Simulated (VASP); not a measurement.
# BH₂Br: screened Coulomb integrals of an active space by constrained RPA: how much room the molecule needs

BH₂Br, molecule in box, 4 atoms in the cell. PBE, constrained RPA for the effective Coulomb interaction; PAW potentials B_GW, Br_GW, H_GW (PBE set).

| Room added around the molecule (Å) | Empty bands asked for | Screened Coulomb integral, mean over all pairs of target states (eV) | Bare Coulomb integral, mean over all pairs (eV) | Screened exchange between different states, mean (eV) | Bare exchange between different states, mean (eV) | Time (s) |
|---|---|---|---|---|---|---|
| 5 | 99 | 7.19 | 9.29 | 0.13 | 0.16 | 11 |
| 7 | 213 | 7.39 | 9.01 | 0.13 | 0.16 | 28 |
| 9 | 392 | 7.42 | 8.90 | 0.13 | 0.16 | 78 |
| 11 | 649 | 7.43 | 8.85 | 0.13 | 0.16 | 235 |

## Input of the first row

INCAR.step1:
```
SYSTEM = BH2Br
  ENCUT = 420
  PREC = Accurate
  ISMEAR = -1
  SIGMA = 0.02
  LASPH = .True.
  EDIFF = 1E-7
  GGA = PE
  ALGO = Normal
  NELM = 150
  LWAVE = .True.
  LCHARG = .False.
```

INCAR.step2, as INCAR.step1 but for:
```
- NELM = 150
+ NELM = 40
+ NELMIN = 12
+ NBANDS = 105
+ LOPTICS = .True.
```

INCAR.step3:
```
SYSTEM = BH2Br
  ENCUT = 420
  PREC = Accurate
  ISMEAR = -1
  SIGMA = 0.02
  LASPH = .True.
  GGA = PE
  ALGO = CRPA
  NBANDS = 112
  ENCUTGW = 80
  PRECFOCK = Fast
  LOCALIZED_BASIS = BLOCH
  LWAVE = .False.
  LCHARG = .False.
  NCRPA_BANDS = 6 7
  NTARGET_STATES = 6 7
```

KPOINTS:
```
k-points
0
Gamma
  1 1 1
```

POSCAR:
```
BH2Br
1.0
    7.5800000000      0.0000000000      0.0000000000
    0.0000000000      6.5100000000      0.0000000000
    0.0000000000      0.0000000000      6.7000000000
B Br H
1 1 2
Direct
    0.4560224300      0.4824808000      0.4941268700
    0.6702704500      0.4228187500      0.6266194100
    0.3297295500      0.3838172100      0.5372014900
    0.4566028900      0.6161827900      0.3733805900
```

Commands (each step's output is kept before the next begins):
```
cat potpaw_PBE.64/B_GW/POTCAR potpaw_PBE.64/Br_GW/POTCAR potpaw_PBE.64/H_GW/POTCAR > POTCAR
cp INCAR.step1 INCAR
mpirun -np 8 vasp_std > vasp.out
cp INCAR.step2 INCAR
mpirun -np 8 vasp_std > vasp.out
cp INCAR.step3 INCAR
mpirun -np 8 vasp_std > vasp.out
```

VASP 6.6.1 took 11 s on 8 cores (Intel Xeon 6975P-C (Granite Rapids)), a shared host.
